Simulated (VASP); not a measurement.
Input of a VASP 6.6.1 run:

File INCAR:

```
SYSTEM = NaInTe
ALGO = Fast
EDIFF = 1E-6
ENCUT = 520
GGA = BF
GGA_COMPAT = .False.
ISIF = 2
ISMEAR = 0
LASPH = .True.
LCHARG = .True.
LORBIT = 10
LREAL = .False.
LSORBIT = .True.
LUSE_VDW = .True.
LVHAR = .True.
LWAVE = .False.
MAGMOM = 0 0 0 0 0 0 0 0 0
NELM = 60
PREC = Accurate
SIGMA = 0.1
ZAB_VDW = -1.8867
```

The input KPOINTS:

```
k-points
0
Gamma
  5 5 5
  0 0 0
```

File POSCAR:

```
NaInTe
4.7535
    0.999994751236      0.000000000000      0.000000000000
   -0.499997374566      0.866020858315      0.000000000000
    0.000000000000      0.000000000000      1.043929037551
Na In Te
1 1 1
Direct
    0.0000000000      0.0000000000      0.5000000000
    0.6666666700      0.3333333300      0.5000000000
    0.3333333300      0.6666666700      0.0000000000
```

Potentials or basis: VASP PAW PBE potentials, release 64 (Na_pv, In_d, Te).

The run is started by

```sh
$ cat potpaw_PBE.64/Na_pv/POTCAR potpaw_PBE.64/In_d/POTCAR potpaw_PBE.64/Te/POTCAR > POTCAR
$ mpirun -np 1 vasp_ncl > vasp.out
```

Problem. Estimate the pressure.

Solution. 1.1 GPa.

Stress tensor (GPa, compression positive):
```
 5.19  0.00  0.00
 0.00  5.19  0.00
 0.00  0.00 -7.16
```

Caveat: the PAW data sets were made with another functional, which shifts forces and pressure a little.

Timing: the VASP run behind this (3 atoms in its input) took 3.5 min of wall time on one MPI rank of Intel Xeon Platinum 8559C (Emerald Rapids). The host was shared with other jobs.
